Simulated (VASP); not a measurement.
# LaAl2: convergence with the plane-wave cutoff and speed settings, part 2 of 4

Aim: find what the plane-wave cutoff and speed settings change for LaAl2, and what they cost. The series runs use r2SCAN. The start is a computed cell from the Materials Project.

VASP 6.6.1; r2SCAN; plane waves and PAW (La, Al).

Still holding for the runs below: The k-mesh is coarse for a metal.

So far. Step 4 (Plane-wave cutoff: ENCUT = 220): Against the run before the energy moves by -14.49 meV an atom and the pressure by +0.93 GPa, after 14 cycles in 12 s.

**5. Plane-wave cutoff: ENCUT = 240**

The input, INCAR:

```
SYSTEM = LaAl2
PREC = Accurate
ENCUT = 240
EDIFF = 1E-06
NELM = 100
ISMEAR = -1
SIGMA = 0.05
LREAL = .FALSE.
ALGO = Normal
METAGGA = R2SCAN
LASPH = .TRUE.
NBANDS = 23
LORBIT = 11
LWAVE = .FALSE.
LCHARG = .FALSE.
KPAR = 8
ISIF = 2
```

The input, POSCAR:

```
LaAl2
1.0
    0.0000000000      4.0644642176      4.0644642176
    4.0644642176      0.0000000000      4.0644642176
    4.0644642176      4.0644642176      0.0000000000
La Al
2 4
Direct
    0.0000000000      0.0000000000      0.0000000000
    0.2500000000      0.2500000000      0.2500000000
    0.6250000000      0.6250000000      0.6250000000
    0.1250000000      0.6250000000      0.6250000000
    0.6250000000      0.1250000000      0.6250000000
    0.6250000000      0.6250000000      0.1250000000
```

The input, KPOINTS:

```
Automatic mesh
0
Gamma
6 6 6
0 0 0
```

The projector-augmented-wave data sets are La and Al (PBE family, release 64).

Launch:

```bash
$ mpirun -np 8 vasp_std
```

The log of the run:

```text
[... set-up lines as in an earlier step ...]
 entering main loop
       N       E                     dE             d eps       ncg     rms          rms(c)
DAV:   1     0.187712425137E+03    0.18771E+03   -0.74406E+03   736   0.891E+02
DAV:   2    -0.576551890547E+02   -0.24537E+03   -0.24127E+03  1216   0.285E+02
DAV:   3    -0.945251005943E+02   -0.36870E+02   -0.36096E+02  1258   0.132E+02
DAV:   4    -0.970147598656E+02   -0.24897E+01   -0.24513E+01  1448   0.346E+01
[...]
DAV:  13    -0.896221825494E+02    0.19009E-05   -0.52844E-05  1376   0.613E-02    0.196E-02
DAV:  14    -0.896221816691E+02    0.88029E-06   -0.10848E-05  1296   0.158E-02    0.367E-03
DAV:  15    -0.896221820019E+02   -0.33284E-06   -0.44583E-07   728   0.661E-03
   1 F= -.89622182E+02 E0= -.89604234E+02  d E =-.358964E-01
```

Wall time 14 s (8 MPI ranks of Intel Xeon 6975P-C (Granite Rapids), shared host); peak memory 1.4 GiB.

From OUTCAR (step 5):

```text
  Total       -0.3212914     -0.3212914     -0.3212914      0.0000000      0.0000000      0.0000000
  in kB       -3.8332733     -3.8332733     -3.8332733      0.0000000      0.0000000      0.0000000
  external PRESSURE =      -3.8332733 kB  Pullay stress =       0.0000000 kB

 POSITION                                       TOTAL-FORCE (eV/Angst)
 -----------------------------------------------------------------------------------
      0.00000      0.00000      0.00000        -0.000000     -0.000000     -0.000000
      2.03223      2.03223      2.03223         0.000000      0.000000      0.000000
      5.08058      5.08058      5.08058        -0.000000     -0.000000     -0.000000
      5.08058      3.04835      3.04835        -0.000000     -0.000000     -0.000000
      3.04835      5.08058      3.04835        -0.000000     -0.000000     -0.000000
      3.04835      3.04835      5.08058        -0.000000     -0.000000     -0.000000
 -----------------------------------------------------------------------------------
    total drift:                                0.000000      0.000000      0.000000

  FREE ENERGIE OF THE ION-ELECTRON SYSTEM (eV)
  ---------------------------------------------------
  free  energy   TOTEN  =       -89.6221820019 eV

  energy  without entropy=      -89.5862856194  energy(sigma->0) =      -89.60423381

[... 1 part as in an earlier step ...]

[... 2 further parts left out ...]
[key lines of the parts left out:]
E-fermi :   8.2579
```

Against the run before the energy moves by -3.65 meV an atom and the pressure by -0.04 GPa, after 15 cycles in 14 s.

**6. Plane-wave cutoff: ENCUT = 280**

INCAR, as its differences from that of step 5:

```diff
@@ -2,3 +2,3 @@
 PREC = Accurate
-ENCUT = 240
+ENCUT = 280
 EDIFF = 1E-06
```

POSCAR is that of step 5.

KPOINTS is that of step 5.

Launch:

```bash
$ mpirun -np 8 vasp_std
```

The log of the run:

```text
[... set-up lines as in an earlier step ...]
 entering main loop
       N       E                     dE             d eps       ncg     rms          rms(c)
DAV:   1     0.202826767430E+03    0.20283E+03   -0.81022E+03   736   0.108E+03
DAV:   2    -0.555938941004E+02   -0.25842E+03   -0.25444E+03  1240   0.298E+02
DAV:   3    -0.940745239796E+02   -0.38481E+02   -0.37745E+02  1296   0.141E+02
DAV:   4    -0.969890363281E+02   -0.29145E+01   -0.28603E+01  1456   0.387E+01
[...]
DAV:  14    -0.896614853882E+02   -0.14770E-05   -0.18461E-05  1288   0.275E-02    0.298E-03
DAV:  15    -0.896614870741E+02   -0.16859E-05   -0.27118E-06   816   0.137E-02    0.395E-03
DAV:  16    -0.896614865931E+02    0.48098E-06   -0.24762E-06   840   0.138E-02
   1 F= -.89661487E+02 E0= -.89643533E+02  d E =-.359072E-01
```

Run time: 13 s. Hardware: 8 MPI ranks; peak memory 1.6 GiB.

OUTCAR, selected parts (step 6):

```text
  Total       -0.3207019     -0.3207019     -0.3207019      0.0000000      0.0000000      0.0000000
  in kB       -3.8262395     -3.8262395     -3.8262395      0.0000000      0.0000000      0.0000000
  external PRESSURE =      -3.8262395 kB  Pullay stress =       0.0000000 kB

 POSITION                                       TOTAL-FORCE (eV/Angst)
 -----------------------------------------------------------------------------------
      0.00000      0.00000      0.00000         0.000000      0.000000      0.000000
      2.03223      2.03223      2.03223        -0.000000     -0.000000     -0.000000
      5.08058      5.08058      5.08058         0.000000     -0.000000      0.000000
      5.08058      3.04835      3.04835         0.000000     -0.000000      0.000000
      3.04835      5.08058      3.04835         0.000000     -0.000000      0.000000
      3.04835      3.04835      5.08058         0.000000     -0.000000      0.000000
 -----------------------------------------------------------------------------------
    total drift:                               -0.000000     -0.000000      0.000000

  FREE ENERGIE OF THE ION-ELECTRON SYSTEM (eV)
  ---------------------------------------------------
  free  energy   TOTEN  =       -89.6614865931 eV

  energy  without entropy=      -89.6255794110  energy(sigma->0) =      -89.64353300

[... 1 part as in an earlier step ...]

[... 2 further parts left out ...]
[key lines of the parts left out:]
E-fermi :   8.2572
```

Against the run before the energy moves by -6.55 meV an atom while the pressure stays within 0.01 GPa, after 16 cycles in 13 s.

**7. Plane-wave cutoff: ENCUT = 310**

INCAR, as its differences from that of step 6:

```diff
@@ -2,3 +2,3 @@
 PREC = Accurate
-ENCUT = 280
+ENCUT = 310
 EDIFF = 1E-06
```

POSCAR is that of step 6.

KPOINTS is that of step 6.

Launch:

```bash
$ mpirun -np 8 vasp_std
```

The log of the run:

```text
[... set-up lines as in an earlier step ...]
 entering main loop
       N       E                     dE             d eps       ncg     rms          rms(c)
DAV:   1     0.217632536393E+03    0.21763E+03   -0.86795E+03   736   0.119E+03
DAV:   2    -0.486467514690E+02   -0.26628E+03   -0.26142E+03  1208   0.314E+02
DAV:   3    -0.934552653555E+02   -0.44809E+02   -0.43811E+02  1276   0.152E+02
DAV:   4    -0.969455454461E+02   -0.34903E+01   -0.33873E+01  1448   0.427E+01
[...]
DAV:  13    -0.896863292494E+02   -0.13338E-05   -0.11278E-04  1424   0.767E-02    0.303E-02
DAV:  14    -0.896863226056E+02    0.66438E-05   -0.37910E-05  1408   0.425E-02    0.105E-02
DAV:  15    -0.896863218922E+02    0.71337E-06   -0.42855E-06   912   0.162E-02
   1 F= -.89686322E+02 E0= -.89668363E+02  d E =-.359177E-01
```

The job ended after 20 s (8 MPI ranks; peak memory 1.9 GiB).

OUTCAR, selected parts (step 7):

```text
  Total       -0.2371357     -0.2371357     -0.2371357     -0.0000000     -0.0000000     -0.0000000
  in kB       -2.8292259     -2.8292259     -2.8292259     -0.0000000     -0.0000000     -0.0000000
  external PRESSURE =      -2.8292259 kB  Pullay stress =       0.0000000 kB

 POSITION                                       TOTAL-FORCE (eV/Angst)
 -----------------------------------------------------------------------------------
      0.00000      0.00000      0.00000        -0.000000     -0.000000      0.000000
      2.03223      2.03223      2.03223         0.000000      0.000000     -0.000000
      5.08058      5.08058      5.08058         0.000000     -0.000000      0.000000
      5.08058      3.04835      3.04835         0.000000     -0.000000      0.000000
      3.04835      5.08058      3.04835         0.000000     -0.000000      0.000000
      3.04835      3.04835      5.08058         0.000000     -0.000000      0.000000
 -----------------------------------------------------------------------------------
    total drift:                               -0.000000     -0.000000     -0.000000

  FREE ENERGIE OF THE ION-ELECTRON SYSTEM (eV)
  ---------------------------------------------------
  free  energy   TOTEN  =       -89.6863218922 eV

  energy  without entropy=      -89.6504042111  energy(sigma->0) =      -89.66836305

[... 1 part as in an earlier step ...]

[... 2 further parts left out ...]
[key lines of the parts left out:]
E-fermi :   8.2567
```

Against the run before the energy moves by -4.14 meV an atom and the pressure by +0.10 GPa, after 15 cycles in 20 s.

**8. Plane-wave cutoff: ENCUT = 380**

INCAR, as its differences from that of step 7:

```diff
@@ -2,3 +2,3 @@
 PREC = Accurate
-ENCUT = 310
+ENCUT = 380
 EDIFF = 1E-06
```

POSCAR is that of step 7.

KPOINTS is that of step 7.

Launch:

```bash
$ mpirun -np 8 vasp_std
```

The log of the run:

```text
[... set-up lines as in an earlier step ...]
 entering main loop
       N       E                     dE             d eps       ncg     rms          rms(c)
DAV:   1     0.230839066460E+03    0.23084E+03   -0.98280E+03   736   0.140E+03
DAV:   2    -0.508201430118E+02   -0.28166E+03   -0.27682E+03  1232   0.313E+02
DAV:   3    -0.936050778416E+02   -0.42785E+02   -0.41705E+02  1277   0.160E+02
DAV:   4    -0.969378848457E+02   -0.33328E+01   -0.31372E+01  1456   0.404E+01
[...]
DAV:  15    -0.897097044547E+02   -0.29448E-05   -0.66315E-06  1305   0.163E-02    0.578E-03
DAV:  16    -0.897097027257E+02    0.17290E-05   -0.10819E-06   720   0.105E-02    0.256E-03
DAV:  17    -0.897097021634E+02    0.56228E-06   -0.20129E-06   800   0.109E-02
   1 F= -.89709702E+02 E0= -.89691740E+02  d E =-.359237E-01
```

Run time: 30 s. Hardware: 8 MPI ranks; peak memory 2.3 GiB; 3.6 min of CPU time.

Parts of OUTCAR (step 8):

```text
  Total       -0.0608375     -0.0608375     -0.0608375     -0.0000000      0.0000000     -0.0000000
  in kB       -0.7258418     -0.7258418     -0.7258418     -0.0000000      0.0000000     -0.0000000
  external PRESSURE =      -0.7258418 kB  Pullay stress =       0.0000000 kB

 POSITION                                       TOTAL-FORCE (eV/Angst)
 -----------------------------------------------------------------------------------
      0.00000      0.00000      0.00000         0.000000      0.000000      0.000000
      2.03223      2.03223      2.03223        -0.000000     -0.000000     -0.000000
      5.08058      5.08058      5.08058        -0.000000      0.000000     -0.000000
      5.08058      3.04835      3.04835        -0.000000      0.000000     -0.000000
      3.04835      5.08058      3.04835        -0.000000      0.000000     -0.000000
      3.04835      3.04835      5.08058        -0.000000      0.000000     -0.000000
 -----------------------------------------------------------------------------------
    total drift:                               -0.000000     -0.000000      0.000000

  FREE ENERGIE OF THE ION-ELECTRON SYSTEM (eV)
  ---------------------------------------------------
  free  energy   TOTEN  =       -89.7097021634 eV

  energy  without entropy=      -89.6737784985  energy(sigma->0) =      -89.69174033

[... 1 part as in an earlier step ...]

[... 2 further parts left out ...]
[key lines of the parts left out:]
E-fermi :   8.2554
```

Against the run before the energy moves by -3.90 meV an atom and the pressure by +0.21 GPa, after 17 cycles in 30 s.

**9. Plane-wave cutoff: ENCUT = 480**

INCAR, as its differences from that of step 8:

```diff
@@ -2,3 +2,3 @@
 PREC = Accurate
-ENCUT = 380
+ENCUT = 480
 EDIFF = 1E-06
```

POSCAR is that of step 8.

KPOINTS is that of step 8.

Launch:

```bash
$ mpirun -np 8 vasp_std
```

The log of the run:

```text
[... set-up lines as in an earlier step ...]
 entering main loop
       N       E                     dE             d eps       ncg     rms          rms(c)
DAV:   1     0.249280522315E+03    0.24928E+03   -0.11428E+04   736   0.171E+03
DAV:   2    -0.454158615535E+02   -0.29470E+03   -0.28684E+03  1230   0.322E+02
DAV:   3    -0.933760116965E+02   -0.47960E+02   -0.46526E+02  1278   0.170E+02
DAV:   4    -0.969164891269E+02   -0.35405E+01   -0.33753E+01  1472   0.419E+01
[...]
DAV:  14    -0.897100038197E+02   -0.16722E-04   -0.57814E-05  1144   0.442E-02    0.112E-02
DAV:  15    -0.897100094139E+02   -0.55942E-05   -0.30670E-05  1464   0.328E-02    0.802E-03
DAV:  16    -0.897100088987E+02    0.51519E-06   -0.11901E-06   816   0.870E-03
   1 F= -.89710009E+02 E0= -.89692050E+02  d E =-.359176E-01
```

The job ended after 35 s (8 MPI ranks; peak memory 2.5 GiB; 4.2 min of CPU time).

Parts of OUTCAR (step 9):

```text
  Total       -0.0654273     -0.0654273     -0.0654273     -0.0000000      0.0000000     -0.0000000
  in kB       -0.7806024     -0.7806024     -0.7806024     -0.0000000      0.0000000     -0.0000000
  external PRESSURE =      -0.7806024 kB  Pullay stress =       0.0000000 kB

 POSITION                                       TOTAL-FORCE (eV/Angst)
 -----------------------------------------------------------------------------------
      0.00000      0.00000      0.00000         0.000000      0.000000      0.000000
      2.03223      2.03223      2.03223        -0.000000     -0.000000     -0.000000
      5.08058      5.08058      5.08058        -0.000000      0.000000      0.000000
      5.08058      3.04835      3.04835        -0.000000      0.000000      0.000000
      3.04835      5.08058      3.04835        -0.000000      0.000000      0.000000
      3.04835      3.04835      5.08058        -0.000000      0.000000      0.000000
 -----------------------------------------------------------------------------------
    total drift:                               -0.000000     -0.000000     -0.000000

  FREE ENERGIE OF THE ION-ELECTRON SYSTEM (eV)
  ---------------------------------------------------
  free  energy   TOTEN  =       -89.7100088987 eV

  energy  without entropy=      -89.6740912936  energy(sigma->0) =      -89.69205010

[... 1 part as in an earlier step ...]

[... 2 further parts left out ...]
[key lines of the parts left out:]
E-fermi :   8.2552
```

Against the run before the energy moves by -0.05 meV an atom and the pressure by -0.01 GPa, after 16 cycles in 35 s.

**10. The plane-wave cutoff series as a table**

This step: convergence of r2SCAN results with the cutoff; plane waves and PAW (VASP 6.6.1).

Derived from the runs above.

Differences are taken from the run with ENCUT = 480. Results of the series, by row:

```tsv
setting	status	energy less the reference (meV/atom)	pressure (GPa)	SCF cycles	wall time (s)
ENCUT = 140	converged	79.3	-9.935	15	8.8
ENCUT = 180	converged	32.78	-1.278	15	11.6
ENCUT = 220	converged	18.28	-0.3447	14	11.8
ENCUT = 240	converged	14.64	-0.3833	15	14.2
ENCUT = 280	converged	8.086	-0.3826	16	12.8
ENCUT = 310	converged	3.948	-0.2829	15	19.6
ENCUT = 380	converged	0.05163	-0.07258	17	30
ENCUT = 480	converged	0	-0.07806	16	35
```

**11. Speed settings: KPAR = 1, NCORE = 1**

This step: r2SCAN; plane waves and PAW (La, Al) (VASP 6.6.1).

KPAR splits the ranks over k-points and NCORE shares a band among ranks; these and NSIM or LPLANE change the time, not the physics, while LREAL, PREC, ALGO and ISYM can move both.

INCAR, as its differences from that of step 9:

```diff
@@ -2,3 +2,3 @@
 PREC = Accurate
-ENCUT = 480
+ENCUT = 400
 EDIFF = 1E-06
@@ -15,3 +15,4 @@
 LCHARG = .FALSE.
-KPAR = 8
+KPAR = 1
+NCORE = 1
 ISIF = 2
```

POSCAR is that of step 9.

KPOINTS is that of step 9.

Launch:

```bash
$ mpirun -np 8 vasp_std
```

The log of the run:

```text
[banner, memory and clock lines left out]
running    8 mpi-ranks, on    1 nodes
 distrk:  each k-point on    8 cores,    1 groups
 distr:  one band on    1 cores,    8 groups

 POSCAR found type information on POSCAR LaAl
 POSCAR found :  2 types and       6 ions
 [... a notice as in an earlier step ...]

 [... a notice as in an earlier step ...]

 LDA part: xc-table for (None), standard interpolation
|                                                                             |
|           W    W    AA    RRRRR   N    N  II  N    N   GGGG   !!!           |
|           W    W   A  A   R    R  NN   N  II  NN   N  G    G  !!!           |
|           W    W  A    A  R    R  N N  N  II  N N  N  G       !!!           |
|           W WW W  AAAAAA  RRRRR   N  N N  II  N  N N  G  GGG   !            |
|           WW  WW  A    A  R   R   N   NN  II  N   NN  G    G                |
|           W    W  A    A  R    R  N    N  II  N    N   GGGG   !!!           |
|                                                                             |
|     The number of bands has been changed from the values supplied in        |
|     The orbitals not found in the WAVECAR file will be initialized with     |
|     random numbers, which is usually adequate. For correlated               |
|     calculations, however, you should redo the groundstate calculation.     |
|     I found NBANDS = 23. Now, NBANDS = 24.                                  |
|                                                                             |

 POSCAR, INCAR and KPOINTS ok, starting setup
 FFT: planning ... GRIDC
 FFT: planning ... GRID_SOFT
 FFT: planning ... GRID
 WAVECAR not read
 entering main loop
       N       E                     dE             d eps       ncg     rms          rms(c)
DAV:   1     0.236813413438E+03    0.23681E+03   -0.10095E+04   768   0.141E+03
DAV:   2    -0.474272661703E+02   -0.28424E+03   -0.27812E+03  1232   0.310E+02
DAV:   3    -0.936143077317E+02   -0.46187E+02   -0.44965E+02  1336   0.155E+02
DAV:   4    -0.969821382086E+02   -0.33678E+01   -0.33201E+01  1512   0.420E+01
DAV:   5    -0.972058415931E+02   -0.22370E+00   -0.22106E+00  1264   0.874E+00    0.767E+00
DAV:   6    -0.896309175189E+02    0.75749E+01   -0.31514E+00  1288   0.969E+00    0.423E+00
DAV:   7    -0.896991871761E+02   -0.68270E-01   -0.66400E-01  1496   0.518E+00    0.253E+00
DAV:   8    -0.897201388645E+02   -0.20952E-01   -0.32363E-01  1312   0.371E+00    0.488E-01
DAV:   9    -0.897108451276E+02    0.92937E-02   -0.42797E-02  1440   0.161E+00    0.321E-01
DAV:  10    -0.897138154040E+02   -0.29703E-02   -0.64419E-02  1264   0.134E+00    0.218E-01
DAV:  11    -0.897104058031E+02    0.34096E-02   -0.19401E-02  1376   0.902E-01    0.730E-02
DAV:  12    -0.897105807684E+02   -0.17497E-03   -0.16523E-03  1288   0.271E-01    0.329E-02
DAV:  13    -0.897106063308E+02   -0.25562E-04   -0.13901E-04  1448   0.840E-02    0.227E-02
DAV:  14    -0.897106190401E+02   -0.12709E-04   -0.53131E-05  1240   0.396E-02    0.101E-02
DAV:  15    -0.897106227748E+02   -0.37347E-05   -0.16168E-05  1504   0.238E-02    0.766E-03
DAV:  16    -0.897106217727E+02    0.10021E-05   -0.10601E-06   832   0.883E-03    0.394E-03
DAV:  17    -0.897106196076E+02    0.21651E-05   -0.34567E-06   936   0.119E-02    0.712E-04
DAV:  18    -0.897106200502E+02   -0.44254E-06   -0.32891E-07   744   0.109E-02
   1 F= -.89710620E+02 E0= -.89692659E+02  d E =-.359224E-01
```

Elapsed: 28 s, on 8 MPI ranks; peak memory 1.2 GiB; 3.3 min of CPU time.

Parts of OUTCAR (step 11):

```text
   k-points           NKPTS =     16   k-points in BZ     NKDIM =     16   number of bands    NBANDS=     24

   ENCUT  =  400.0 eV  29.40 Ry    5.42 a.u.   9.37  9.37  9.37*2*pi/ulx,y,z

   NELECT =      34.0000    total number of electrons

 E-fermi :   8.2552

 k-point     1 :       0.0000    0.0000    0.0000
  band No.  band energies     occupation
    ...
     14       5.6761      2.00000
     15       5.6761      2.00000
     16       6.0374      2.00000
     17       6.0374      2.00000
     18       6.0374      2.00000
     19       9.7740      0.00000
     20      10.4786      0.00000
     21      10.4786      0.00000
     22      10.4836      0.00000
     23      10.5043      0.00000
    ...

  Total       -0.0489833     -0.0489833     -0.0489833      0.0000000      0.0000000      0.0000000
  in kB       -0.5844118     -0.5844118     -0.5844118      0.0000000      0.0000000      0.0000000
  external PRESSURE =      -0.5844118 kB  Pullay stress =       0.0000000 kB

 POSITION                                       TOTAL-FORCE (eV/Angst)
 -----------------------------------------------------------------------------------
      0.00000      0.00000      0.00000         0.000000      0.000000      0.000000
      2.03223      2.03223      2.03223        -0.000000     -0.000000     -0.000000
      5.08058      5.08058      5.08058         0.000000     -0.000000     -0.000000
      5.08058      3.04835      3.04835         0.000000     -0.000000     -0.000000
      3.04835      5.08058      3.04835         0.000000     -0.000000     -0.000000
      3.04835      3.04835      5.08058         0.000000     -0.000000     -0.000000
 -----------------------------------------------------------------------------------
    total drift:                               -0.000000     -0.000000      0.000000

  FREE ENERGIE OF THE ION-ELECTRON SYSTEM (eV)
  ---------------------------------------------------
  free  energy   TOTEN  =       -89.7106200502 eV

  energy  without entropy=      -89.6746976521  energy(sigma->0) =      -89.69265885

[... 5 parts as in an earlier step ...]

[... 10 further parts left out ...]
```

This step gave:

```yaml
scf_cycles: 18
bands: 24
free_energy_toten: -89.7106 eV
energy_at_zero_smearing: -89.6927 eV
pressure: -0.05844 GPa
```

The series starts at -14.9488 eV an atom and -0.06 GPa, after 18 cycles in 28 s.

(Part 2 of 4 ends here.)

[Lines on the potential files, build, host, timing and source positions are cut from VASP's logs without a mark.]

[Logs are printed without paths, hosts, clocks, repeated set-up lines and the standing remarks that a program may print on its own settings, such as how far it seeks lower states.]

[Hosts, paths, dates, database ids (printed as entryN), source tags and the programs' standing remarks are cut or masked in the printed files.]

[A measured line is paired with the nearest computed mode of its activity, which favours agreement.]

[In band tables of VASP the shares of atoms and orbitals are scaled to a sum of 1 inside the atoms' spheres.]
